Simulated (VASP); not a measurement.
These are PBE GGA, VASP's PBE PAW potentials (set 64) (plane waves; VASP 6.6.1) values and carry that method's errors.

A VASP calculation is set up with these files.

### KPOINTS
```
Automatic mesh
0
Gamma
9 9 5
0 0 0
```

INCAR:
```
SYSTEM = MnAs
PREC = Accurate
ENCUT = 400
EDIFF = 1E-6
NELM = 100
ALGO = Normal
LREAL = .FALSE.
LASPH = .FALSE.
ISMEAR = 1
SIGMA = 0.1
GGA = PE
LMAXMIX = 4
ISPIN = 2
MAGMOM = 3.6 3.6 0.0 0.0
LORBIT = 10
LWAVE = .FALSE.
LCHARG = .FALSE.
ISIF = 2
```

POSCAR:
```
MnAs
5.6994760
  0.3176574478  -0.5707929992   0.0000000000
  0.3176574478   0.5707929992   0.0000000000
  0.0000000000   0.0000000000   1.0000000000
Mn As
2 2
direct
  0.0000000000   0.0000000000   0.5000000000
  0.0000000000   0.0000000000   0.0000000000
  0.3333330000   0.6666670000   0.2500000000
  0.6925820000   0.3592480000   0.7500000000
```

POTCAR, in this order: Mn_pv As (PBE.64 set). Program: vasp_std.

The run wrote:

**OSZICAR**
```
       N       E                     dE             d eps       ncg     rms          rms(c)
DAV:   1     0.292500111211E+03    0.29250E+03   -0.17381E+04 14328   0.123E+03
DAV:   2    -0.132056762571E+02   -0.30571E+03   -0.29339E+03 12952   0.367E+02
DAV:   3    -0.304859246917E+02   -0.17280E+02   -0.16776E+02 14782   0.938E+01
DAV:   4    -0.308575139695E+02   -0.37159E+00   -0.37018E+00 14074   0.131E+01
DAV:   5    -0.308622331711E+02   -0.47192E-02   -0.47174E-02 14454   0.174E+00    0.173E+01
DAV:   6    -0.316719377039E+02   -0.80970E+00   -0.35617E+01 13458   0.612E+01    0.214E+01
DAV:   7    -0.280746152497E+02    0.35973E+01   -0.15008E+01 13268   0.432E+01    0.545E+00
DAV:   8    -0.281749838120E+02   -0.10037E+00   -0.98222E-01 13602   0.546E+00    0.301E+00
DAV:   9    -0.281661090664E+02    0.88747E-02   -0.15543E-01 13770   0.335E+00    0.131E+00
DAV:  10    -0.281688053263E+02   -0.26963E-02   -0.20708E-02 13522   0.948E-01    0.669E-01
DAV:  11    -0.281708332510E+02   -0.20279E-02   -0.68462E-03 14032   0.704E-01    0.172E-01
DAV:  12    -0.281709451813E+02   -0.11193E-03   -0.74152E-04 14604   0.211E-01    0.462E-02
DAV:  13    -0.281709398730E+02    0.53083E-05   -0.60790E-05 13596   0.516E-02    0.279E-02
DAV:  14    -0.281709468882E+02   -0.70152E-05   -0.18418E-05 14230   0.339E-02    0.694E-03
DAV:  15    -0.281709463895E+02    0.49865E-06   -0.13035E-06  8540   0.789E-03
   1 F= -.28170946E+02 E0= -.28171046E+02  d E =0.298534E-03  mag=     6.1222
```

OUTCAR:
```
------------------------ aborting loop because EDIFF is reached ----------------------------------------
  FORCE on cell =-STRESS in cart. coord.  units (eV):
  Direction    XX          YY          ZZ          XY          YZ          ZX
  --------------------------------------------------------------------------------------
  Total       -0.2836680     -1.6501525     -2.2604386      0.4800984      0.0000000      0.0000000
  in kB       -6.7693729    -39.3787751    -53.9424706     11.4569326      0.0000000      0.0000000
  external PRESSURE =     -33.3635395 kB  Pullay stress =       0.0000000 kB
  volume of cell :       67.14
      direct lattice vectors                 reciprocal lattice vectors
     1.810481000 -3.253221000  0.000000000     0.276169703 -0.153693831  0.000000000
     1.810481000  3.253221000  0.000000000     0.276169703  0.153693831  0.000000000
     0.000000000  0.000000000  5.699476000     0.000000000  0.000000000  0.175454726
 POSITION                                       TOTAL-FORCE (eV/Angst)
 -----------------------------------------------------------------------------------
      0.00000      0.00000      2.84974         0.297895      0.030927     -0.039346
      0.00000      0.00000      0.00000         0.297895      0.030927      0.039346
      1.81048      1.08441      1.42487         0.065785      0.167510      0.000000
      1.90432     -1.08441      4.27461        -0.661575     -0.229364      0.000000
 -----------------------------------------------------------------------------------
    total drift:                                0.000080      0.000006      0.000000
  FREE ENERGIE OF THE ION-ELECTRON SYSTEM (eV)
  ---------------------------------------------------
  free  energy   TOTEN  =       -28.1709463895 eV

  energy  without entropy=      -28.1712449232  energy(sigma->0) =      -28.17104590

 total charge

# of ion       s       p       d       tot
------------------------------------------
    1        0.281   6.243   5.070  11.594
    2        0.281   6.243   5.070  11.594
    3        1.226   1.513   0.051   2.790
    4        1.227   1.514   0.052   2.793
--------------------------------------------------
tot          3.015  15.512  10.243  28.770

 magnetization (x)

# of ion       s       p       d       tot
------------------------------------------
    1        0.036   0.023   3.077   3.136
    2        0.036   0.023   3.077   3.136
    3        0.009  -0.145   0.007  -0.129
    4        0.009  -0.146   0.007  -0.129
--------------------------------------------------
tot          0.090  -0.245   6.169   6.015
```
(Selected blocks of OUTCAR.)

The moments were started parallel, and other spin orders were not tried in this run.

The compound is MnAs in the NiAs type structure. The cell was not relaxed at this level, atoms are displaced from their ideal sites. The run is one of a series of settings (LASPH = .FALSE. against the base run), some of them coarse on purpose.
